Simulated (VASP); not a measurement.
Output of a VASP run:

File OSZICAR:
```
...
DAV:   5    -0.243828835768E+02   -0.60304E-05   -0.16222E-04   744   0.173E-01    0.193E-02
DAV:   6    -0.243828785010E+02    0.50758E-05   -0.72292E-06   640   0.529E-02    0.900E-03
DAV:   7    -0.243828767512E+02    0.17498E-05   -0.23561E-06   540   0.579E-02    0.181E-03
DAV:   8    -0.243828767442E+02    0.70158E-08   -0.13136E-06   329   0.102E-02
   5 F= -.24382877E+02 E0= -.24382877E+02  d E =-.487314E-02
       N       E                     dE             d eps       ncg     rms          rms(c)
DAV:   1    -0.243850773835E+02   -0.22006E-02   -0.90174E-02   638   0.413E+00    0.362E-01
DAV:   2    -0.243831802700E+02    0.18971E-02   -0.70067E-03   543   0.790E-01    0.104E-01
DAV:   3    -0.243829566507E+02    0.22362E-03   -0.29443E-04   727   0.830E-01    0.453E-02
DAV:   4    -0.243828975364E+02    0.59114E-04   -0.94960E-05   624   0.527E-01    0.116E-02
DAV:   5    -0.243828995991E+02   -0.20627E-05   -0.36818E-05   752   0.812E-02    0.938E-03
DAV:   6    -0.243828991915E+02    0.40765E-06   -0.12158E-06   343   0.238E-02
   6 F= -.24382899E+02 E0= -.24382899E+02  d E =-.489558E-02
       N       E                     dE             d eps       ncg     rms          rms(c)
DAV:   1    -0.243837155509E+02   -0.81595E-03   -0.34300E-02   638   0.254E+00    0.223E-01
DAV:   2    -0.243829977057E+02    0.71785E-03   -0.26166E-03   551   0.487E-01    0.642E-02
DAV:   3    -0.243829128464E+02    0.84859E-04   -0.11212E-04   735   0.508E-01    0.279E-02
DAV:   4    -0.243828899745E+02    0.22872E-04   -0.35471E-05   616   0.323E-01    0.711E-03
DAV:   5    -0.243828902939E+02   -0.31936E-06   -0.13890E-05   736   0.502E-02    0.575E-03
DAV:   6    -0.243828895930E+02    0.70090E-06   -0.46677E-07   253   0.154E-02
   7 F= -.24382890E+02 E0= -.24382890E+02  d E =-.488599E-02
       N       E                     dE             d eps       ncg     rms          rms(c)
DAV:   1    -0.244043031708E+02   -0.21413E-01   -0.72174E-01   679   0.145E+01    0.122E+00
DAV:   2    -0.243831910912E+02    0.21112E-01   -0.74018E-02   582   0.261E+00    0.370E-01
DAV:   3    -0.243805209791E+02    0.26701E-02   -0.34034E-03   620   0.259E+00    0.156E-01
DAV:   4    -0.243797284336E+02    0.79255E-03   -0.75623E-04   607   0.171E+00    0.422E-02
DAV:   5    -0.243797330551E+02   -0.46215E-05   -0.31392E-04   752   0.293E-01    0.279E-02
DAV:   6    -0.243797305934E+02    0.24617E-05   -0.28333E-05   762   0.795E-02    0.726E-03
DAV:   7    -0.243797307880E+02   -0.19462E-06   -0.17821E-06   329   0.435E-02
   8 F= -.24379731E+02 E0= -.24379731E+02  d E =0.315881E-02
       N       E                     dE             d eps       ncg     rms          rms(c)
DAV:   1    -0.244023713229E+02   -0.22641E-01   -0.57454E-01   671   0.133E+01    0.108E+00
DAV:   2    -0.243856895431E+02    0.16682E-01   -0.58515E-02   583   0.229E+00    0.328E-01
DAV:   3    -0.243835646828E+02    0.21249E-02   -0.26601E-03   637   0.217E+00    0.139E-01
DAV:   4    -0.243829315188E+02    0.63316E-03   -0.62983E-04   607   0.152E+00    0.369E-02
DAV:   5    -0.243829327185E+02   -0.11997E-05   -0.25938E-04   752   0.276E-01    0.246E-02
DAV:   6    -0.243829267905E+02    0.59280E-05   -0.24919E-05   782   0.754E-02    0.637E-03
DAV:   7    -0.243829257417E+02    0.10488E-05   -0.15783E-06   293   0.372E-02    0.102E-03
DAV:   8    -0.243829257287E+02    0.12998E-07   -0.10131E-06   279   0.223E-02
   9 F= -.24382926E+02 E0= -.24382926E+02  d E =-.361357E-04
```

### OUTCAR
```
------------------------ aborting loop because EDIFF is reached ----------------------------------------
  FORCE on cell =-STRESS in cart. coord.  units (eV):
  Direction    XX          YY          ZZ          XY          YZ          ZX
  --------------------------------------------------------------------------------------
  Total       -0.0005180     -0.0005180     -0.0005180     -0.0000000     -0.0000000      0.0000000
  in kB       -0.0103033     -0.0103033     -0.0103033     -0.0000000     -0.0000000      0.0000000
  external PRESSURE =      -0.0103033 kB  Pullay stress =       0.0000000 kB
  volume of cell :       80.55
      direct lattice vectors                 reciprocal lattice vectors
    -2.720595878  2.720595878  2.720595878     0.000000000  0.183783267  0.183783267
     2.720595878 -2.720595878  2.720595878     0.183783267  0.000000000  0.183783267
     2.720595878  2.720595878 -2.720595878     0.183783267  0.183783267  0.000000000
  FREE ENERGIE OF THE ION-ELECTRON SYSTEM (eV)
  ---------------------------------------------------
  free  energy   TOTEN  =       -24.3829257287 eV

  energy  without entropy=      -24.3829257287  energy(sigma->0) =      -24.38292573

 reached required accuracy - stopping structural energy minimisation
```
(Selected blocks of OUTCAR.)

### POSCAR
```
GeF4
1
   -2.6835739496     2.6835739496     2.6835739496
    2.6835739496    -2.6835739496     2.6835739496
    2.6835739496     2.6835739496    -2.6835739496
Ge F
1 4
Direct
  0.0000000000   0.0000000000   0.0000000000
  0.0000000000   0.6332614891   0.0000000000
  0.3667385109   0.3667385109   0.3667385109
  0.6332614891   0.0000000000   0.0000000000
  0.0000000000   0.0000000000   0.6332614891
```

**Question.** Reconstruct the remaining input files.

**Answer.** This is not unique; one that fits is the input of the run itself, PBEsol GGA, plane waves, VASP's PBE PAW potentials (set 64).

**INCAR**
```
NSW=60   # most ionic steps
SYSTEM=GeF4
GGA=PS   # PBEsol
SIGMA=0.05   # width (eV)
ENCUT=520
EDIFFG=-0.02
NELM=100   # most electronic steps
ALGO=Normal   # blocked Davidson
LREAL=F   # projection in real space or not
PREC=Accurate
ISMEAR=0   # Gaussian
LASPH=T   # aspherical one-centre terms
LWAVE=F
LCHARG=F
LMAXMIX=4
ISIF=3
EDIFF=1E-6
IBRION=2
```

### KPOINTS
```
Automatic mesh
0
Gamma
5 5 5
0 0 0
```

POTCAR, in this order: Ge_d F (PBE.64 set). Program: vasp_std.

Energy and stress use the plane-wave basis of the starting cell.

The structure comes from a computed database's GeF4 entry (I-43m); how it stands against other phases isn't given here. This run relaxes it. Symmetry was kept, so distortions that lower it aren't found. The start is the result of an earlier pass.
